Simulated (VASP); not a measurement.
A 63-atom supercell of BN (zinc blende) holds N vacancy in charge state +1. It is relaxed twice, with the total moment held at 0 and at 2 μB. These are HSE06 screened hybrid, VASP's PBE PAW potentials (set 64) (plane waves; VASP) values and carry that method's errors. Run with PREC = Normal, LREAL = Auto, ISYM = 0, NELECT = 250.0, EDIFF = 1E-5, 400 eV cut-off, 1×1×1 Γ-centred mesh, Gaussian smearing of 0.050 eV, potentials B N.

The cell is charged, with a uniform compensating background. The supercell is sampled at Γ alone, which is coarse: total energies, pressure and levels can be off, energies of defects by several tenths of an eV.

**Question.** Which spin state lies lower, and by how much?

**Answer.** The state with 0 μB lies lower, by 3.79 eV.

The cell is a supercell with a defect, built from BN (zinc blende). The cell's shape and the atoms' positions in each spin state come from PBE relaxations; the HSE06 energies are single points at those structures.
